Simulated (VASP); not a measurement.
Band gaps of CdSe (wurtzite) from VASP (PAW), without and with spin-orbit coupling. Semilocal levels are at their own relaxed cell, hybrids and mBJ at PBE's; 0.00 means no gap at that level.

The cell of the LDA run:

```
CELL_PARAMETERS angstrom
      2.12551    -3.68149     0.00000
      2.12551     3.68149     0.00000
      0.00000     0.00000     6.93478
ATOMIC_POSITIONS crystal
  Cd 0.66667 0.33333 0.50000
  Cd 0.33333 0.66667 0.00000
  Se 0.66667 0.33333 0.87600
  Se 0.33333 0.66667 0.37600
```

| level | gap without SOC (eV) | gap with SOC (eV) |
|---|---|---|
| LDA | 0.50 | ? |

### Question
Complete the blank.

### Answer

- LDA, gap with SOC (eV): 0.37

Only levels that ran to the end are used. Left out are those held back, those with too coarse a band path, GW runs whose mesh misses a band edge, hybrids' fits of cells that aren't cubic and levels without matching references; a question may draw on a part of the rest.

The compound is CdSe in the wurtzite structure. It was relaxed first. Symmetry was kept, so distortions that lower it aren't found.
